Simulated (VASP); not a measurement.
# BeTe (R3m) in VASP: further runs

Runs on BeTe. Level: r2SCAN. Tasks: single point.

Everything below comes from runs of VASP 6.6.1. Logs are shortened: lines on timing, memory, paths and dates and some standing lists are left out, and cuts for length are marked.

### Step 1. Starting point

The structure is trigonal, space group R3m (No. 160). Conventional cell: a = 4.059 Å, b = 4.059 Å, c = 9.706 Å, α = 90.00°, β = 90.00°, γ = 120.00°. Be (site symmetry 3m) has 4 Te at 2.43 to 2.48 Å as nearest neighbours. Te (site symmetry 3m) has 4 Be at 2.43 to 2.48 Å as nearest neighbours.

The cell was built by a generator and needn't be a form met in nature.

### Step 2. Single point, r2SCAN

POSCAR reads:

```
BeTe
1.0
    4.0590000000      0.0000000000      0.0000000000
   -2.0295000000      3.5151971140      0.0000000000
    0.0000000000      0.0000000000      9.7060576643
Be Te
3 3
Direct
    0.0000000000      0.0000000000      0.0000000000
    0.3333333333      0.6666666667      0.3333333333
    0.6666666667      0.3333333333      0.6666666667
    0.0000000000      0.0000000000      0.2500000000
    0.3333333333      0.6666666667      0.5833333333
    0.6666666667      0.3333333333      0.9166666667
```

INCAR.step1 reads:

```
SYSTEM = BeTe
PREC     = Accurate       ! precision mode
ENCUT    = 520            ! plane-wave cutoff, eV
ISMEAR   = 0              ! smearing method
SIGMA    = 0.01           ! smearing width, eV
LREAL    = .FALSE.        ! projectors in reciprocal space
LASPH    = .TRUE.         ! aspherical terms in the spheres
NELM     = 100            ! most SCF steps
NBANDS   = 21             ! bands
GGA      = PE             ! functional
ALGO     = Normal         ! electronic algorithm
EDIFF    = 1E-4           ! SCF threshold, eV
LWAVE    = .TRUE.         ! write WAVECAR
LCHARG   = .FALSE.        ! write CHGCAR
```

INCAR.step2 reads:

```
SYSTEM = BeTe
PREC     = Accurate       ! precision mode
ENCUT    = 520            ! plane-wave cutoff, eV
EDIFF    = 1E-6           ! SCF threshold, eV
ISMEAR   = 0              ! smearing method
SIGMA    = 0.01           ! smearing width, eV
LREAL    = .FALSE.        ! projectors in reciprocal space
LASPH    = .TRUE.         ! aspherical terms in the spheres
NELM     = 100            ! most SCF steps
ALGO     = Normal         ! electronic algorithm
ISIF     = 2              ! what is computed and relaxed
LWAVE    = .FALSE.        ! write WAVECAR
LCHARG   = .FALSE.        ! write CHGCAR
METAGGA  = R2SCAN         ! meta-GGA
LMIXTAU  = .TRUE.       
NBANDS   = 21             ! bands
ISTART   = 1
```

KPOINTS reads:

```
Automatic mesh
0
G
  6 6 4
  0 0 0
```

Potentials or basis: VASP PAW PBE potentials, release 64 (Be, Te).

Run with:

```bash
> cat potpaw_PBE.64/Be/POTCAR potpaw_PBE.64/Te/POTCAR > POTCAR
> cp INCAR.step1 INCAR
> mpirun -np 1 vasp_std > vasp.out
> cp INCAR.step2 INCAR
> mpirun -np 1 vasp_std > vasp.out
```

OUTCAR:

```text
SYSTEM = BeTe
   PREC = Accurate
   ENCUT = 520
   EDIFF = 1E-6
   ISMEAR = 0
   LREAL = .FALSE.
   LASPH = .TRUE.
   NELM = 100
   ISIF = 2
   METAGGA = R2SCAN
   ISTART = 1

 ion  position               nearest neighbor table
   1  0.000  0.000  0.000-   4 2.43   6 2.48   6 2.48   6 2.48
   2  0.333  0.667  0.333-   5 2.43   4 2.48   4 2.48   4 2.48
   3  0.667  0.333  0.667-   6 2.43   5 2.48   5 2.48   5 2.48
   4  0.000  0.000  0.250-   1 2.43   2 2.48   2 2.48   2 2.48
   5  0.333  0.667  0.583-   2 2.43   3 2.48   3 2.48   3 2.48
   6  0.667  0.333  0.917-   3 2.43   1 2.48   1 2.48   1 2.48

  LATTYP: Found a hexagonal cell.
 ALAT       =     4.0590000000
 C/A-ratio  =     2.3912435734

  Lattice vectors:

 A1 = (   4.0590000000,   0.0000000000,   0.0000000000)
 A2 = (  -2.0295000000,   3.5151971140,   0.0000000000)
 A3 = (   0.0000000000,   0.0000000000,   9.7060576643)

Analysis of symmetry for initial positions (statically):
=====================================================================
 Subroutine PRICEL returns following result:

  LATTYP: Found a trigonal (rhomboedric) cell.
 ALAT       =     3.9949134104
 COS(alpha) =     0.4838292791

  Lattice vectors:

 A1 = (   2.0294999996,   1.1717323716,  -3.2353525554)
 A2 = (   0.0000000002,  -2.3434647428,  -3.2353525544)
 A3 = (  -2.0294999998,   1.1717323712,  -3.2353525544)

   3 primitive cells build up your supercell.

 Routine SETGRP: Setting up the symmetry group for a
 hexagonal supercell.

 Subroutine GETGRP returns: Found  6 space group operations
 (whereof  6 operations were pure point group operations)
 out of a pool of 24 trial point group operations.

The static configuration has the point symmetry C_3v.

Analysis of symmetry for dynamics (positions and initial velocities):
=====================================================================
 Subroutine PRICEL returns following result:

  LATTYP: Found a trigonal (rhomboedric) cell.
 ALAT       =     3.9949134104
 COS(alpha) =     0.4838292791

  Lattice vectors:

 A1 = (   2.0294999996,   1.1717323716,  -3.2353525554)
 A2 = (   0.0000000002,  -2.3434647428,  -3.2353525544)
 A3 = (  -2.0294999998,   1.1717323712,  -3.2353525544)

   3 primitive cells build up your supercell.

 Routine SETGRP: Setting up the symmetry group for a
 hexagonal supercell.

 Subroutine GETGRP returns: Found  6 space group operations
 (whereof  6 operations were pure point group operations)
 out of a pool of 24 trial point group operations.

The dynamic configuration has the point symmetry C_3v.

 Subroutine INISYM returns: Found  6 space group operations
 (whereof  6 operations are pure point group operations),
 and found     3 'primitive' translations

----------------------------------------------------------------------------------------

                                     Primitive cell

  volume of cell :      46.1626

  direct lattice vectors                    reciprocal lattice vectors
     2.029500000  1.171732372 -3.235352555     0.246366100  0.142239534 -0.103028442
     0.000000000 -2.343464743 -3.235352554     0.000000000 -0.284479068 -0.103028442
    -2.029500000  1.171732371 -3.235352554    -0.246366100  0.142239534 -0.103028442

  length of vectors
     3.994913410  3.994913410  3.994913410     0.302561069  0.302561069  0.302561069

  position of ions in fractional coordinates (direct lattice)
     0.000000000  0.000000000  0.000000000
     0.750000000  0.750000000  0.750000000

  ion indices of the primitive-cell ions
   primitive index   ion index
                 1           1
                 2           4

----------------------------------------------------------------------------------------

 KPOINTS: Automatic mesh

Automatic generation of k-mesh.
 Grid dimensions read from file:
 generate k-points for:    6    6    4

 Generating k-lattice:

  Cartesian coordinates                     Fractional coordinates (reciprocal lattice)
     0.041061017  0.023706589  0.000000000     0.166666667  0.000000000  0.000000000
     0.000000000  0.047413178  0.000000000     0.000000000  0.166666667  0.000000000
     0.000000000  0.000000000  0.025757111     0.000000000  0.000000000  0.250000000

  Length of vectors
     0.047413178  0.047413178  0.025757111

  Shift w.r.t. Gamma in fractional coordinates (k-lattice)
     0.000000000  0.000000000  0.000000000

 Subroutine IBZKPT returns following result:
 ===========================================

 Found     24 irreducible k-points:

 Following reciprocal coordinates:
            Coordinates               Weight
  0.000000  0.000000  0.000000      1.000000
  0.166667  0.000000  0.000000      6.000000
  0.333333  0.000000  0.000000      6.000000
  0.500000 -0.000000  0.000000      3.000000
  0.166667  0.166667  0.000000      6.000000
  0.333333  0.166667  0.000000     12.000000
[... 16 lines left out ...]
  0.333333  0.166667  0.500000     12.000000
  0.333333  0.333333  0.500000      2.000000
   k-points           NKPTS =     24   k-points in BZ     NKDIM =     24   number of bands    NBANDS=     21
   number of dos      NEDOS =    301   number of ions     NIONS =      6
   total plane-waves  NPLWV =  64800
   dimension x,y,z NGX =    30 NGY =   30 NGZ =   72
   dimension x,y,z NGXF=    60 NGYF=   60 NGZF=  144
   ions per type =               3   3
   NGX,Y,Z   is equivalent  to a cutoff of  12.29, 12.29, 12.33 a.u.
   NGXF,Y,Z  is equivalent  to a cutoff of  24.57, 24.57, 24.66 a.u.
 SYSTEM =  BeTe
   PREC   = accura    normal or accurate (medium, high low for compatibility)
   ISTART =      1    job   : 0-new  1-cont  2-samecut
   ICHARG =      0    charge: 1-file 2-atom 10-const
   ISPIN  =      1    spin polarized calculation?
   LNONCOLLINEAR =      F non collinear calculations
   LSORBIT =      F    spin-orbit coupling
   LASPH  =      T    aspherical Exc in radial PAW
   ENCUT  =  520.0 eV  38.22 Ry    6.18 a.u.   7.55  7.55 18.05*2*pi/ulx,y,z
   NELM   =    100;   NELMIN=  2; NELMDL=  0     # of ELM steps
   EDIFF  = 0.1E-05   stopping-criterion for ELM
   LREAL  =      F    real-space projection
   EDIFFG = 0.1E-04   stopping-criterion for IOM
   NSW    =      0    number of steps for IOM
   IBRION =     -1    ionic relax: 0-MD 1-quasi-New 2-CG
   NFREE  =      0    steps in history (QN), initial steepest desc. (CG)
   ISIF   =      2    stress and relaxation
   ISYM   =      2    0-nonsym 1-usesym 2-fastsym
   POTIM  = 0.5000    time-step for ionic-motion
   TEBEG  =    0.0;   TEEND  =   0.0 temperature during run
   PSTRESS=    0.0 pullay stress
   NELECT =      24.0000    total number of electrons
   NUPDOWN=      -1.0000    fix difference up-down
   EMIN   =  10.00;   EMAX   =-10.00  energy-range for DOS
   EFERMI =   0.00;   METHOD = LEGACY
   ISMEAR =     0;   SIGMA  =   0.01  broadening in eV -4-tet -1-fermi 0-gaus
   EFERMI_NEDOS =   21; number of points for ismear=-14 and -15
   IALGO  =     38    algorithm
   IMIX   =      4    mixing-type and parameters
     AMIX     =   0.40;   BMIX     =  1.00
     AMIX_MAG =   1.60;   BMIX_MAG =  1.00
  volume/ion in A,a.u.               =      23.08       155.76
  Fermi-wavevector in a.u.,A,eV,Ry     =   0.912728  1.724806 11.334638  0.833072
  Thomas-Fermi vector in A             =   2.037157
   LORBIT       =      0    0 simple, 1 ext, 2 COOP (PROOUT), +10 PAW based schemes
   METAGGA = R2SCAN    functional components
   LHFCALC =     F    Hartree Fock is set to
   AEXX    =    0.0000 exact exchange contribution
   IVDW    =     0    specifies the selected vdW correction
   LEPSILON=     F    determine dielectric tensor
   LRPA    =     F    only Hartree local field effects (RPA)
 non-spin polarized calculation
 Gauss-broadening in eV      SIGMA  =   0.01
  energy-cutoff  :      520.00
  volume of cell :      138.49
 maximum number of plane-waves:      3753
   NGX = 15   NGY = 15   NGZ = 37

 number of electron      24.0000000 magnetization

 Free energy of the ion-electron system (eV)
  ---------------------------------------------------
  ext. energy  EPLUGINS =         0.00000000
  ---------------------------------------------------
  free energy    TOTEN  =       -92.02284962 eV

  energy without entropy =      -92.02284962  energy(sigma->0) =      -92.02284962

 E-fermi :   4.6638     XC(G=0):  -9.3402

 val. band max:        4.6230232280   @ k =   0.0000   0.0000   0.0000
 cond. band min:       6.9707517976   @ k =   0.5000  -0.0000   0.0000
 fundamental gap:      2.3477285696
 Fermi energy:         4.6638160050

 k-point     1 :       0.0000    0.0000    0.0000
  band No.  band energies     occupation
      1      -7.9946      2.00000
      2      -7.0218      2.00000
      3      -7.0218      2.00000
      4       0.1520      2.00000
      5       0.1520      2.00000
      6       3.5685      2.00000
[... 13 lines left out ...]
     20       9.5862      0.00000
     21       9.5862      0.00000

 k-point     2 :       0.1667    0.0000    0.0000
  band No.  band energies     occupation
      1      -7.7655      2.00000
      2      -6.8504      2.00000
      3      -6.8396      2.00000
      4       0.2366      2.00000
      5       0.2557      2.00000
      6       2.0967      2.00000
[... 13 lines left out ...]
     20      10.1243      0.00000
     21      10.3995      0.00000

 k-point     3 :       0.3333    0.0000    0.0000
  band No.  band energies     occupation
      1      -7.1657      2.00000
      2      -6.5150      2.00000
      3      -6.4038      2.00000
      4      -0.2609      2.00000
      5      -0.0939      2.00000
      6       0.6609      2.00000
[... 13 lines left out ...]
     20      11.0355      0.00000
     21      11.6318      0.00000
[... 457 lines left out ...]
 k-point    23 :       0.3333    0.1667    0.5000
  band No.  band energies     occupation
      1      -6.6365      2.00000
      2      -6.5122      2.00000
      3      -6.1278      2.00000
      4      -0.5753      2.00000
      5      -0.1534      2.00000
      6       0.0642      2.00000
[... 13 lines left out ...]
     20      11.2831      0.00000
     21      11.6418      0.00000

 k-point    24 :       0.3333    0.3333    0.5000
  band No.  band energies     occupation
      1      -6.2805      2.00000
      2      -6.2805      2.00000
      3      -6.2805      2.00000
      4      -0.3130      2.00000
      5      -0.3130      2.00000
      6      -0.3130      2.00000
[... 13 lines left out ...]
     20      11.8597      0.00000
     21      11.8597      0.00000

------------------------ aborting loop because EDIFF is reached ----------------------------------------

  FORCE on cell =-STRESS in cart. coord.  units (eV):
  Direction    XX          YY          ZZ          XY          YZ          ZX
  --------------------------------------------------------------------------------------
  -------------------------------------------------------------------------------------
  Total       -1.5881766     -1.5881766      0.8326001      0.0000000      0.0000000      0.0000000
  in kB      -18.3737483    -18.3737483      9.6324208      0.0000000      0.0000000      0.0000000
  external PRESSURE =      -9.0383586 kB  Pullay stress =       0.0000000 kB

 VOLUME and BASIS-vectors are now :
 -----------------------------------------------------------------------------
  energy-cutoff  :      520.00
  volume of cell :      138.49
      direct lattice vectors                 reciprocal lattice vectors
     4.059000000  0.000000000  0.000000000     0.246366100  0.142239534  0.000000000
    -2.029500000  3.515197114  0.000000000     0.000000000  0.284479068  0.000000000
     0.000000000  0.000000000  9.706057664     0.000000000  0.000000000  0.103028442

 POSITION                                       TOTAL-FORCE (eV/Angst)
 -----------------------------------------------------------------------------------
      0.00000      0.00000      0.00000         0.000000      0.000000     -0.116371
     -0.00000      2.34346      3.23535         0.000000      0.000000     -0.116371
      2.02950      1.17173      6.47071         0.000000      0.000000     -0.116371
      0.00000      0.00000      2.42651        -0.000000      0.000000      0.116371
     -0.00000      2.34346      5.66187        -0.000000     -0.000000      0.116371
      2.02950      1.17173      8.89722         0.000000     -0.000000      0.116371
 -----------------------------------------------------------------------------------
    total drift:                               -0.000000      0.000000      0.001317

  FREE ENERGIE OF THE ION-ELECTRON SYSTEM (eV)
  ---------------------------------------------------
  free  energy   TOTEN  =       -92.0228496159 eV

  energy  without entropy=      -92.0228496159  energy(sigma->0) =      -92.02284962
```

Wall time 3.2 min (1 thread of Intel Xeon Platinum 8488C (Sapphire Rapids), shared host); peak memory 0.28 GiB.

What came out:

```yaml
Free_energy: -92.0228 eV
Pressure: -0.9 GPa
Largest_force: 0.116 eV/Å
Band_gap_on_the_k_mesh: 2.35 eV
```

Forces in eV/Å, atoms in the order of the input:
```
Be   0.000  0.000 -0.116
Be   0.000  0.000 -0.116
Be   0.000  0.000 -0.116
Te   0.000  0.000  0.116
Te   0.000  0.000  0.116
Te   0.000  0.000  0.116
```

Caveat: the PAW data sets were made with another functional, which shifts forces and pressure a little; spin-orbit coupling is left out, which moves the levels of the heavy elements.

### Step 3. Single point, r2SCAN

This run uses another cell than the first one, of 23.17 Å³/atom, 1.004 times its volume.

POSCAR reads:

```
BeTe
1.0
    4.0590000000      0.0000000000      0.0000000000
   -2.0295000000      3.5151971140      0.0000000000
    0.0000000000      0.0000000000      9.7425229734
Be Te
3 3
Direct
    0.0000000000      0.0000000000     -0.0007240569
    0.3333333333      0.6666666667      0.3326092764
    0.6666666667      0.3333333333      0.6659426097
    0.0000000000      0.0000000000      0.2507240569
    0.3333333333      0.6666666667      0.5840573903
    0.6666666667      0.3333333333      0.9173907236
```

INCAR.step1 reads:

```
PREC     = Accurate       # precision mode
ENCUT    = 520            # plane-wave cutoff, eV
ISMEAR   = 0              # smearing method
SIGMA    = 0.01           # smearing width, eV
LREAL    = F              # projectors in reciprocal space
LASPH    = T              # aspherical terms in the spheres
NELM     = 100            # most SCF steps
NBANDS   = 21             # bands
GGA      = PE             # functional
ALGO     = Normal         # electronic algorithm
EDIFF    = 1E-4           # SCF threshold, eV
LWAVE    = T              # write WAVECAR
LCHARG   = F              # write CHGCAR
```

INCAR.step2 reads:

```
PREC     = Accurate       # precision mode
ENCUT    = 520            # plane-wave cutoff, eV
EDIFF    = 1E-6           # SCF threshold, eV
ISMEAR   = 0              # smearing method
SIGMA    = 0.01           # smearing width, eV
LREAL    = F              # projectors in reciprocal space
LASPH    = T              # aspherical terms in the spheres
NELM     = 100            # most SCF steps
ALGO     = Normal         # electronic algorithm
ISIF     = 2              # what is computed and relaxed
LWAVE    = F              # write WAVECAR
LCHARG   = F              # write CHGCAR
METAGGA  = R2SCAN         # meta-GGA
LMIXTAU  = T            
NBANDS   = 21             # bands
ISTART   = 1
```

KPOINTS reads:

```
Automatic mesh
0
Gamma
  6 6 4
```

Potentials or basis: VASP PAW PBE potentials, release 64 (Be, Te).

Run with:

```bash
> cat potpaw_PBE.64/Be/POTCAR potpaw_PBE.64/Te/POTCAR > POTCAR
> cp INCAR.step1 INCAR
> mpirun -np 1 vasp_std > vasp.out
> cp INCAR.step2 INCAR
> mpirun -np 1 vasp_std > vasp.out
```

It took 3 min on 1 thread of Intel Xeon Platinum 8488C (Sapphire Rapids), shared host; peak memory 0.29 GiB.

It converged, with:

| Quantity | Value |
| --- | --- |
| Free energy | -92.0271 eV |
| Pressure | -1.2 GPa |
| Band gap on the k mesh | 2.31 eV |

Forces on the atoms (eV/Å):
```
Be   0.000  0.000 -0.002
Be   0.000  0.000 -0.002
Be   0.000  0.000 -0.002
Te   0.000  0.000  0.002
Te   0.000  0.000  0.002
Te   0.000  0.000  0.002
```

Stress tensor (GPa, compression positive):
```
-1.80  0.00  0.00
 0.00 -1.80  0.00
 0.00  0.00  0.16
```

Levels at points of the mesh, in eV from the valence-band top:
```
           k point  band 10  band 11  band 12  band 13  band 14  band 15
(0.00, 0.00, 0.00)    -0.14    -0.14     0.00     3.32     3.32     3.89
(0.50, 0.00, 0.00)    -2.32    -1.71    -1.71     2.31     2.96     3.72
(0.00, 0.00, 0.50)    -0.53    -0.53    -0.53     3.19     3.67     3.67
(0.50, 0.00, 0.50)    -2.47    -1.20    -1.14     2.81     2.81     3.41
```

Caveat: the PAW data sets were made with another functional, which shifts forces and pressure a little; spin-orbit coupling is left out, which moves the levels of the heavy elements. A k mesh can miss the band edges.
